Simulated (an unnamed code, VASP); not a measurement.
# Cross-check of Te2W (WTe2) between VASP and the unnamed code

Wanted: the spread between two codes on one cell, functional and k mesh. The cell is generated by rule, not measured, and may not be a known phase. Of the first pair: The structure shown is the start of the unnamed-code relaxation below; VASP solves that cell, so the two are compared at the walk's first step.

Calculated with the unnamed code; plane waves, with VASP 6.6.1 beside it; PBE with D3(BJ).

## 1. Starting point

Symmetry: R3m, No. 160, trigonal system. Conventional cell: a = 3.520 Å, b = 3.520 Å, c = 21.000 Å, α = 90.00°, β = 90.00°, γ = 120.00°. Te has 3 W at 2.72 Å nearest. Nearest to Te lie 3 W at 2.72 Å. Nearest to W lie 6 Te at 2.72 Å. Farther neighbours and most contacts between anions are not listed.

## 2. The unnamed code: relaxation, PBE with D3(BJ)

The unnamed code runs on its default PAW (the set named soft_2) files.

The two programs are compared at the cell with which this relaxation starts, whose forces are those of its first step.

Contents of input.yaml:

```yaml
crystal:
  lattice:
    - [3.52, 0.0, 0.0]
    - [-1.76, 3.0484094213, 0.0]
    - [0.0, 0.0, 21.0]
  atoms:
    - { symbol: Te, position: [0.3333333333, 0.6666666667, 0.0] }
    - { symbol: W, position: [0.0, 0.0, 0.0861904762] }
    - { symbol: Te, position: [0.3333333333, 0.6666666667, 0.1723809524] }
    - { symbol: Te, position: [0.0, 0.0, 0.3333333333] }
    - { symbol: W, position: [0.6666666667, 0.3333333333, 0.4195238095] }
    - { symbol: Te, position: [0.0, 0.0, 0.5057142857] }
    - { symbol: Te, position: [0.6666666667, 0.3333333333, 0.6666666667] }
    - { symbol: W, position: [0.3333333333, 0.6666666667, 0.7528571429] }
    - { symbol: Te, position: [0.6666666667, 0.3333333333, 0.839047619] }
kpoints:
  mp_grid: { grid: [8, 8, 2] }
scf:
  occupations: { method: fixed }
  max_iter: 120
hamiltonian:
  xc: pbe
  dispersion: d3bj
output: {}
relax:
  f_tol: 0.01
  max_steps: 40
  cell: { fix: [a, b, angles] }
```

On the command line:

```
> dft run input.yaml --threads 4 --pin off --max-ram 10240MiB --backend cpu --events-out ev --progress --plain --runs-dir out
```

Numbers of over 12 decimals in the logs are rounded to 6 here.

Output:

```text
Engine: dft, x86_64-unknown-linux-gnu
Pseudopotentials: kind: paw
Pseudopotential: Te, paw, valence charge 16, recommended cutoff 420 eV (normal), Te.paw
Pseudopotential: W, paw, valence charge 14, recommended cutoff 420 eV (normal), W.paw
Functional definition: PBE
  parameter kappa = 0.804
  parameter beta = 0.066725
  exchange = pbe_x(kappa = kappa, mu = beta*pi^2/3)
  correlation = pbe_c(beta = beta)
Crystal: 9 atoms, lattice volume = 225.338 Å³
Basis set: ecut = 420 eV, 4373 PW (Γ), exchange–correlation on 48×48×288 points (8 copies of the dense FFT grid, shifted against one another)
Bands: 83, of which v1, the nominal top of the filled ones, is band 69 counted from 1 (68 counted from 0)
Symmetry: 18 space group operations
Space group: R3m (ITA 160), of the structure as read, at distance tolerance 6.1e-5 Å
k-points: 20 of 128 (time reversal used)
Non-local potential: Te, projectors of the file, l = 0: 2, l = 1: 2, l = 2: 2, l = 3: 2
Non-local potential: W, projectors of the file, l = 0: 3, l = 1: 2, l = 2: 2, l = 3: 1
PAW form: soft (Blöchl's): semilocal exchange-correlation on the pseudo side does not see the compensation charge
PAW one-centre angular grid: Te, 590 points (default); XC on 64 Gauss nodes
PAW one-centre angular grid: W, 590 points (default); XC on 64 Gauss nodes
Initial density: superposition of atomic densities (neutral atoms: chi_scale 0, normalization atom), corrected by the library's trained network
Initial wavefunctions: pseudopotential atomic-orbital guess
Functional: x = pbe(κ = 0.804, μ = 0.219515), c = pbe(β = 0.066725)
SCF iter   1: F=—  HF=-73039.410844 eV  |F-HF|=—  |Δ(HF+E_count)|=         —  Δρ=3.95e-3  dr2=1.09e-2  ethr=1.77e-3  ⟨swp⟩=5.5  Hψ=5894  notcnv=0  defer=206
preconditioner: auto → Resta (q_TF=auto, 2.514 Å⁻¹)  ε∞=6.7  [insulator: Δε(μ)=0.980 eV  Ē_g=7.590 eV  n_scr=70 (ndim 8)  ℏωp=18.2 eV  f_vac=0.020  ε∞_Penn≈6.7]
SCF iter   2: F=—  HF=-73039.422118 eV  |F-HF|=—  |Δ(HF+E_count)|=   1.13e-2  Δρ=2.30e-3  dr2=3.71e-3  ethr=7.89e-6  ⟨swp⟩=2.8  Hψ=3224  notcnv=0  defer=234
SCF iter   3: F=—  HF=-73039.428345 eV  |F-HF|=—  |Δ(HF+E_count)|=   6.23e-3  Δρ=1.90e-4  dr2=8.45e-5  ethr=2.69e-6  ⟨swp⟩=2.0  Hψ=2133  notcnv=0  defer=234
SCF iter   4: F=—  HF=-73039.428508 eV  |F-HF|=—  |Δ(HF+E_count)|=   1.63e-4  Δρ=8.50e-5  dr2=2.43e-5  ethr=6.12e-8  ⟨swp⟩=2.2  Hψ=2326  notcnv=0  defer=221
SCF iter   5: F=—  HF=-73039.428520 eV  |F-HF|=—  |Δ(HF+E_count)|=   1.24e-5  Δρ=4.63e-5  dr2=1.12e-5  ethr=1.76e-8  ⟨swp⟩=2.0  Hψ=1985  notcnv=0  defer=222
SCF iter   6: F=—  HF=-73039.428522 eV  |F-HF|=—  |Δ(HF+E_count)|=   1.72e-6  Δρ=2.08e-5  dr2=1.49e-6  ethr=8.12e-9  ⟨swp⟩=2.0  Hψ=1884  notcnv=0  defer=222
SCF iter   7: F=—  HF=-73039.428523 eV  |F-HF|=—  |Δ(HF+E_count)|=   5.29e-7  Δρ=6.26e-6  dr2=2.71e-7  ethr=1.08e-9  ⟨swp⟩=2.0  Hψ=2067  notcnv=0  defer=222
SCF iter   8: F=-73039.428523 eV  HF=-73039.428523 eV  |F-HF|=1.53e-8  |Δ(HF+E_count)|=   1.16e-8  Δρ=1.75e-6  dr2=2.11e-8  ethr=7.25e-11  ⟨swp⟩=4.7  Hψ=5078  notcnv=0
SCF 1 converged in 8 iterations: F = -73039.428523 eV  dr2 = 2.11e-8
  greatest PAW one-centre occupation: 0.999 electrons in one spin orbital (limit 2), on the W atom at site 7 (counted from 0), in its partial waves of l = 0
relax step   1: F+E_penalty+E_count = -73039.42852256 eV  Δ(F+E_penalty+E_count) = +0.000e0 eV  max|allowed force component| = 1.702e-1 eV/Å  Δτ_max = 0.0000 Å  P = -0.189 GPa  Ω = 225.338 Å³  fix = [a, b, alpha, beta, gamma]  reactions: a -0.350, b -0.350 GPa  (8 SCF iters, dr2 threshold 1.00e-7 eV, accepted)
[...]
relax step   3: F+E_penalty+E_count = -73039.44534233 eV  Δ(F+E_penalty+E_count) = -1.682e-2 eV  max|allowed force component| = 2.457e-2 eV/Å  Δτ_max = 0.0341 Å  P = -0.541 GPa  Ω = 222.239 Å³  energy of the carried Pulay correction = +6.868e-4 eV  fix = [a, b, alpha, beta, gamma]  reactions: a -0.621, b -0.621 GPa  (10 SCF iters, accepted)
[...]
relax step   4: F+E_penalty+E_count = -73039.44630220 eV  Δ(F+E_penalty+E_count) = -9.599e-4 eV  max|allowed force component| = 2.220e-2 eV/Å  Δτ_max = 0.0062 Å  P = -0.417 GPa  Ω = 221.377 Å³  energy of the carried Pulay correction = +8.795e-4 eV  fix = [a, b, alpha, beta, gamma]  reactions: a -0.548, b -0.548 GPa  (5 SCF iters, dr2 threshold 3.64e-7 eV, accepted)
[...]
relax step   5: F+E_penalty+E_count = -73039.44640215 eV  Δ(F+E_penalty+E_count) = -9.995e-5 eV  max|allowed force component| = 7.245e-3 eV/Å  Δτ_max = 0.0001 Å  P = -0.342 GPa  Ω = 221.259 Å³  energy of the carried Pulay correction = +9.060e-4 eV  fix = [a, b, alpha, beta, gamma]  reactions: a -0.499, b -0.499 GPa  (5 SCF iters, dr2 threshold 5.93e-8 eV, accepted)
[...]
relax step   6: F+E_penalty+E_count = -73039.44546285 eV  Δ(F+E_penalty+E_count) = +9.393e-4 eV  max|allowed force component| = 7.215e-3 eV/Å  Δτ_max = 0.0000 Å  P = -0.342 GPa  Ω = 221.259 Å³  fix = [a, b, alpha, beta, gamma]  reactions: a -0.499, b -0.499 GPa  stress off target by 2.76e-2 GPa on what of the cell is left free  SCF on the basis re-selected at this cell (its energy is not comparable with the rows above)  (6 SCF iters)
basis re-selected at this cell: Δ(F+E_penalty+E_count) = +9.393e-4 eV, ΔP = +0.000 GPa vs the last step (what re-selecting the basis moved, of the pressure what is left beyond the Pulay correction that the steps carried, after the strain that the cell walked since its last selection, with what the two solves' SCF thresholds leave and, on support functions, any second-order correction that the steps lacked; it is no m [...]
SCF converged after 6 iterations
Free energy (F): -73039.445463 eV
Harris-Foulkes:  -73039.445463 eV  (|F-HF|=2.91e-11)
Internal energy: -73039.445463 eV  (E = F + TS)
E sigma→0 (E₀):  -73039.445463 eV
Fermi energy:    13.313785 eV
--- Per-component energies (eV) ---
  E_band       = -1764.063630
  E_kinetic    = 2442.020996
  E_local      = -9971.832817  (includes V_loc(G=0)·N_el)
  E_nonlocal   = -1854.755495
  E_hartree    = 5812.964311
  E_xc         = -1549.049046
  E_vxc        = -1345.027135  (∫ρ·V_xc dr)
  E_paw        = -53665.338341  (= ΣΔE_a)
  E_vpaw       = -2660.396377  (= ΣTr[D̂ρ^β])
  E_aug_tail   = -0.001145  (compensation charges beyond the density's cutoff)
  E_ewald      = -14248.576980
  E_disp       = -4.876946  (pairwise vdW)
  E_smearing   = -0.000000  (= −TS)
  E_closure    = 0.000000  (closes the sum)
  Σ components = -73039.445463   (vs F -73039.445463, Δ=0.00e0)
--- Forces (eV/Å), atoms counted from 1 ---
  atom   1  Te    -0.00000000     0.00000000     0.00721499
  atom   2  W      0.00000000    -0.00000000    -0.00578964
  atom   3  Te     0.00000000     0.00000000    -0.00142513
  atom   4  Te    -0.00000000     0.00000000     0.00721499
  atom   5  W      0.00000000    -0.00000000    -0.00578964
  atom   6  Te    -0.00000000     0.00000000    -0.00142513
  atom   7  Te    -0.00000000     0.00000000     0.00721499
  atom   8  W     -0.00000000    -0.00000000    -0.00578964
  atom   9  Te     0.00000000     0.00000000    -0.00142513
  max |Σ_I F_I| component: 6.60e-7 eV/Å
--- Stress (GPa, compression-positive) ---
       -0.498958       0.000000      -0.000000
        0.000000      -0.498958      -0.000000
       -0.000000      -0.000000      -0.027553
  P = ⅓ Tr σ = -0.3418 GPa (-3.418 kbar)
--- Relaxed structure (5 steps of the walk, 4 accepted, 1 SCFs on fresh bases) ---
  F+E_penalty+E_count = -73039.44546285 eV   max|allowed force component| = 7.215e-3 eV/Å   (the final SCF, on the basis selected at the relaxed cell)
  cell:  # Å, volume = 221.2586 Å³
    - [3.520000, 0, 0]
    - [-1.760000, 3.048409, 0]
    - [0, 0, 20.619784]
  atoms:
    - { symbol: Te, position: [0.333333, 0.666667, -0.00185394] }
    - { symbol: W, position: [0, 0, 0.086129] }
    - { symbol: Te, position: [0.333333, 0.666667, 0.174296] }
    - { symbol: Te, position: [0, 0, 0.331479] }
    - { symbol: W, position: [0.666667, 0.333333, 0.419462] }
    - { symbol: Te, position: [0, 0, 0.507630] }
    - { symbol: Te, position: [0.666667, 0.333333, 0.664813] }
    - { symbol: W, position: [0.333333, 0.666667, 0.752796] }
    - { symbol: Te, position: [0.666667, 0.333333, 0.840963] }
```

Elapsed: 11 s, on 4 threads of AMD EPYC 9R45 (Zen 5), shared host; peak memory 0.88 GiB.

## 3. VASP: single point, PBE with D3(BJ), start cell, pair 1

The same cell, functional and mesh now go to VASP, with its own data sets.

Lines of VASP's logs that name or quote its potential files are left out.

Contents of INCAR:

```
SYSTEM = Te2W
PREC = Accurate
ENCUT = 520
EDIFF = 1E-06
NELM = 120
ISMEAR = 0
SIGMA = 0.01
LREAL = .FALSE.
ALGO = Normal
GGA = PE
IVDW = 12
NBANDS = 36
LASPH = .TRUE.
LORBIT = 11
LWAVE = .FALSE.
LCHARG = .FALSE.
ISIF = 2
GGA_COMPAT = .FALSE.
EFERMI = MIDGAP
KPAR = 2
```

Contents of POSCAR:

```
Te2W
1.0
    3.5200000000      0.0000000000      0.0000000000
   -1.7600000000      3.0484090000      0.0000000000
    0.0000000000      0.0000000000     21.0000000000
Te W
6 3
Direct
    0.3333333880      0.6666667760      0.0000000000
    0.3333333880      0.6666667760      0.1723809524
    0.0000000000      0.0000000000      0.3333333333
    0.0000000000      0.0000000000      0.5057142857
    0.6666666120      0.3333332240      0.6666666667
    0.6666666120      0.3333332240      0.8390476190
    0.0000000000      0.0000000000      0.0861904762
    0.6666666120      0.3333332240      0.4195238095
    0.3333333880      0.6666667760      0.7528571429
```

Contents of KPOINTS:

```
Automatic mesh
0
Gamma
8 8 2
0 0 0
```

Potentials, in the order of the species: Te and W (PBE family, release 64).

On the command line:

```
> mpirun -np 2 vasp_std
```

Output:

```text
[banner, memory and clock lines left out]
running    2 mpi-ranks, on    1 nodes
 distrk:  each k-point on    1 cores,    2 groups
 distr:  one band on    1 cores,    1 groups

 POSCAR found type information on POSCAR TeW
 POSCAR found :  2 types and       9 ions
 LDA part: xc-table for (Slater+PW92), standard interpolation
 POSCAR, INCAR and KPOINTS ok, starting setup
 FFT: planning ... GRIDC
 FFT: planning ... GRID_SOFT
 FFT: planning ... GRID
 WAVECAR not read
 entering main loop
       N       E                     dE             d eps       ncg     rms          rms(c)
DAV:   1     0.251209739847E+03    0.25121E+03   -0.21353E+04  1440   0.126E+03
DAV:   2    -0.357929664968E+02   -0.28700E+03   -0.27482E+03  1884   0.232E+02
DAV:   3    -0.595049692386E+02   -0.23712E+02   -0.23339E+02  1756   0.674E+01
DAV:   4    -0.603980090306E+02   -0.89304E+00   -0.88546E+00  2144   0.136E+01
DAV:   5    -0.604188509524E+02   -0.20842E-01   -0.20778E-01  1880   0.211E+00    0.338E+01
DAV:   6    -0.588780179437E+02    0.15408E+01   -0.72614E+00  2060   0.983E+00    0.162E+01
DAV:   7    -0.586676579619E+02    0.21036E+00   -0.63224E+00  1888   0.941E+00    0.808E+00
DAV:   8    -0.583309770004E+02    0.33668E+00   -0.97794E-01  1976   0.450E+00    0.217E+00
DAV:   9    -0.583113943553E+02    0.19583E-01   -0.30326E-01  2016   0.198E+00    0.983E-01
DAV:  10    -0.583095163037E+02    0.18781E-02   -0.30098E-02  2016   0.794E-01    0.382E-01
DAV:  11    -0.583103571605E+02   -0.84086E-03   -0.78162E-03  1888   0.373E-01    0.265E-01
DAV:  12    -0.583096304881E+02    0.72667E-03   -0.31505E-03  2004   0.256E-01    0.114E-01
DAV:  13    -0.583096476806E+02   -0.17192E-04   -0.21705E-04  1884   0.666E-02    0.514E-02
DAV:  14    -0.583096523411E+02   -0.46605E-05   -0.67357E-06  1872   0.128E-02    0.386E-02
DAV:  15    -0.583096577591E+02   -0.54180E-05   -0.24887E-05  1636   0.204E-02    0.171E-02
DAV:  16    -0.583096586826E+02   -0.92349E-06   -0.15202E-06  1144   0.531E-03
   1 F= -.63093593E+02 E0= -.63093593E+02  d E =0.000000E+00
```

Parts of OUTCAR (step 3):

```text
ion  position               nearest neighbor table
   1  0.333  0.667  0.000-   7 2.72   7 2.72   7 2.72   2 3.62
   2  0.333  0.667  0.172-   7 2.72   7 2.72   7 2.72   1 3.62
   3  0.000  0.000  0.333-   8 2.72   8 2.72   8 2.72   4 3.62
   4  0.000  0.000  0.506-   8 2.72   8 2.72   8 2.72   3 3.62
   5  0.667  0.333  0.667-   9 2.72   9 2.72   9 2.72   6 3.62
   6  0.667  0.333  0.839-   9 2.72   9 2.72   9 2.72   5 3.62
   7  0.000  0.000  0.086-   2 2.72   2 2.72   1 2.72   1 2.72   2 2.72   1 2.72
   8  0.667  0.333  0.420-   3 2.72   4 2.72   3 2.72   4 2.72   3 2.72   4 2.72
   9  0.333  0.667  0.753-   6 2.72   5 2.72   6 2.72   6 2.72   5 2.72   5 2.72

  LATTYP: Found a hexagonal cell.
 ALAT       =     3.5200000000
 C/A-ratio  =     5.9659090909

 Subroutine GETGRP returns: Found  6 space group operations
 (whereof  6 operations were pure point group operations)

The static configuration has the point symmetry C_3v.

 Found     20 irreducible k-points:

   k-points           NKPTS =     20   k-points in BZ     NKDIM =     20   number of bands    NBANDS=     36

   dimension x,y,z NGX =    28 NGY =   28 NGZ =  160
   dimension x,y,z NGXF=    56 NGYF=   56 NGZF=  320

   ENCUT  =  520.0 eV  38.22 Ry    6.18 a.u.   6.54  6.54 39.05*2*pi/ulx,y,z

   NELECT =      54.0000    total number of electrons

 k-points in reciprocal lattice and weights: Automatic mesh
   0.00000000  0.00000000  0.00000000       0.008
   0.12500000  0.00000000  0.00000000       0.047
   0.25000000  0.00000000  0.00000000       0.047
   0.37500000  0.00000000  0.00000000       0.047
   0.50000000  0.00000000  0.00000000       0.023
   0.12500000  0.12500000  0.00000000       0.047
   0.25000000  0.12500000  0.00000000       0.094
   0.37500000  0.12500000  0.00000000       0.094
   0.25000000  0.25000000  0.00000000       0.047
[...]
0.25000000  0.25000000  0.50000000       0.047
   0.37500000  0.25000000  0.50000000       0.047

 average (electrostatic) potential at core
       1 -87.1308       2 -87.1334       3 -87.1308       4 -87.1334       5 -87.1308
       6 -87.1334       7 -38.4599       8 -38.4599       9 -38.4599

 E-fermi :   7.7232

 k-point     1 :       0.0000    0.0000    0.0000
  band No.  band energies     occupation
    ...
     23       6.2399      2.00000
     24       6.2399      2.00000
     25       6.7050      2.00000
     26       7.1801      2.00000
     27       7.1801      2.00000
     28      10.1758      0.00000
     29      10.1758      0.00000
     30      10.2840      0.00000
     31      10.2840      0.00000
     32      10.2840      0.00000
    ...

 k-point     2 :       0.1250    0.0000    0.0000
  band No.  band energies     occupation
    ...
     23       6.0767      2.00000
     24       6.1965      2.00000
     25       6.9352      2.00000
     26       6.9782      2.00000
     27       6.9820      2.00000
     28       9.4864      0.00000
     29       9.6188      0.00000
     30       9.6361      0.00000
     31       9.7630      0.00000
     32       9.7865      0.00000
    ...

 k-point     3 :       0.2500    0.0000    0.0000
  band No.  band energies     occupation
    ...
     23       5.9955      2.00000
     24       6.0580      2.00000
     25       6.2831      2.00000
     26       6.3137      2.00000
     27       6.3274      2.00000
     28       8.4906      0.00000
     29       8.9262      0.00000
     30       9.0639      0.00000
     31       9.2419      0.00000
     32       9.4434      0.00000
    ...

 Edisp (eV)   -4.78393

  Total      -1.16915    -1.16915    -0.61752     0.00000    -0.00000     0.00000
  in kB      -8.31277    -8.31277    -4.39062     0.00000    -0.00000     0.00000
  external pressure =       -7.01 kB  Pullay stress =        0.00 kB

  energy-cutoff  :      520.00
  volume of cell :      225.34
      direct lattice vectors                 reciprocal lattice vectors
     3.520000000  0.000000000  0.000000000     0.284090909  0.164019986  0.000000000
    -1.760000000  3.048409000  0.000000000     0.000000000  0.328039971  0.000000000
     0.000000000  0.000000000 21.000000000     0.000000000  0.000000000  0.047619048

 POSITION                                       TOTAL-FORCE (eV/Angst)
 -----------------------------------------------------------------------------------
      0.00000      2.03227      0.00000         0.000000     -0.000000     -0.066381
      0.00000      2.03227      3.62000         0.000000      0.000000      0.102819
      0.00000      0.00000      7.00000         0.000000      0.000000     -0.066381
      0.00000      0.00000     10.62000        -0.000000      0.000000      0.102819
      1.76000      1.01614     14.00000         0.000000      0.000000     -0.066381
      1.76000      1.01614     17.62000        -0.000000      0.000000      0.102819
      0.00000      0.00000      1.81000         0.000000      0.000000     -0.036438
      1.76000      1.01614      8.81000        -0.000000      0.000000     -0.036438
      0.00000      2.03227     15.81000         0.000000     -0.000000     -0.036438
 -----------------------------------------------------------------------------------
    total drift:                                0.000000     -0.000006     -0.000316

  FREE ENERGIE OF THE ION-ELECTRON SYSTEM (eV)
  ---------------------------------------------------
  free  energy   TOTEN  =       -63.0935929585 eV

  energy  without entropy=      -63.0935929585  energy(sigma->0) =      -63.09359296

 total charge
# of ion       s       p       d       tot
------------------------------------------
    1        1.383   1.996   0.070   3.448
    2        1.384   1.994   0.070   3.448
    3        1.383   1.996   0.070   3.448
    4        1.384   1.994   0.070   3.448
    5        1.383   1.996   0.070   3.448
    6        1.384   1.994   0.070   3.448
    7        0.514   0.523   4.160   5.197
    8        0.514   0.523   4.160   5.197
    9        0.514   0.523   4.160   5.197
--------------------------------------------------
tot          9.842  13.538  12.900  36.279

[... 3 further parts left out ...]
```

This run has no spin polarisation, so a moment on W, if there is one, isn't seen. The data set W keeps the semicore shell frozen, which is cheaper and a little less accurate.

## 4. Side by side

Known differences besides the potentials themselves: fixed occupations in the unnamed code, narrow Gaussian smearing in VASP; the data sets hold 138 valence electrons in the unnamed code (on its default PAW (the set named soft_2) files) and 54 in VASP; the cutoff is 420 eV in the unnamed code and 520 eV in VASP. Total energies have different zeros and are not compared.

Forces (eV/Å; atoms numbered as in POSCAR):

| atom | unnamed code x, y, z | VASP x, y, z |
| --- | --- | --- |
| Te1 | 0.000, 0.000, -0.134 | 0.000, 0.000, -0.066 |
| Te2 | 0.000, 0.000, 0.170 | 0.000, 0.000, 0.103 |
| Te3 | 0.000, 0.000, -0.134 | 0.000, 0.000, -0.066 |
| Te4 | 0.000, 0.000, 0.170 | 0.000, 0.000, 0.103 |
| Te5 | 0.000, 0.000, -0.134 | 0.000, 0.000, -0.066 |
| Te6 | 0.000, 0.000, 0.170 | 0.000, 0.000, 0.103 |
| W7 | 0.000, 0.000, -0.036 | 0.000, 0.000, -0.036 |
| W8 | 0.000, 0.000, -0.036 | 0.000, 0.000, -0.036 |
| W9 | 0.000, 0.000, -0.036 | 0.000, 0.000, -0.036 |

The forces differ by 32 meV/Å r.m.s., which is 75.1 % of the r.m.s. force of 0.043 eV/Å (both taken over all components).

[end of part 1 of 2]

[Lines on the potential files, build, host, timing and source positions are cut from VASP's logs without a mark.]

[Logs are printed without paths, hosts, clocks, repeated set-up lines and the standing remarks that a program may print on its own settings, such as how far it seeks lower states.]

[Hosts, paths, dates, database ids (printed as entryN), source tags and the programs' standing remarks are cut or masked in the printed files.]

[VASP runs that did not converge can be left out without a line of their own.]
